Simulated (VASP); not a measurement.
Level of theory: optB88-vdW, VASP's PBE PAW potentials (set 64) (plane waves; VASP).

Input for VASP

**INCAR**
```
SYSTEM  =  NiO
PREC  =  Accurate; ENCUT  =  520; LREAL  =  .FALSE.
LASPH  =  .TRUE.
EDIFF  =  1E-6; NELM  =  100; ALGO  =  Normal
LMAXMIX  =  4
ISMEAR  =  0; SIGMA  =  0.05
GGA  =  BO; LUSE_VDW  =  .TRUE.; AGGAC  =  0.0
PARAM1  =  0.1833333333; PARAM2  =  0.22
MAGMOM  =  1.3 -1.3 0.0 0.0
ISPIN  =  2
IBRION  =  2; NSW  =  60; ISIF  =  3
EDIFFG  =  -0.02
LWAVE  =  .FALSE.; LCHARG  =  .FALSE.; LORBIT  =  10
```

**KPOINTS**
```
Regular mesh
0
Gamma
8 8 8
0 0 0
```

### POSCAR
```
NiO
1
    4.1719307118     2.0822936298     2.0822936298
    2.0822936298     4.1719307118     2.0822936298
    2.0822936298     2.0822936298     4.1719307118
Ni O
2 2
Direct
  0.0000000000   0.0000000000   0.0000000000
  0.5000000000   0.5000000000   0.5000000000
  0.2500000000   0.2500000000   0.2500000000
  0.7500000000   0.7500000000   0.7500000000
```

POTCAR, in this order: Ni O (PBE.64 set). Program: vasp_std.

Q: What does the run give for the energy per atom (σ→0), cell moment?

A: 
- energy per atom (σ→0): -363.1 kJ/mol of atoms
- cell moment: 0.00 μB

### OSZICAR
```
...
DAV:  12    -0.150535464087E+02   -0.46363E-03   -0.44909E-03  5348   0.582E-01    0.120E-01
DAV:  13    -0.150534920412E+02    0.54368E-04   -0.40599E-04  7344   0.199E-01    0.617E-02
DAV:  14    -0.150535286983E+02   -0.36657E-04   -0.15839E-04  5968   0.291E-01    0.371E-02
DAV:  15    -0.150535219890E+02    0.67092E-05   -0.25767E-05  6528   0.976E-02    0.908E-03
DAV:  16    -0.150535208267E+02    0.11623E-05   -0.31349E-06  4736   0.260E-02    0.281E-03
DAV:  17    -0.150535197941E+02    0.10326E-05   -0.51935E-07  2656   0.909E-03    0.799E-04
DAV:  18    -0.150535200167E+02   -0.22259E-06   -0.73347E-08  2616   0.400E-03
   1 F= -.15053520E+02 E0= -.15053520E+02  d E =-.150535E+02  mag=     0.0000
```

The compound is NiO in the rock salt, AFM-II order structure. It was relaxed first. The start is the result of an earlier pass.
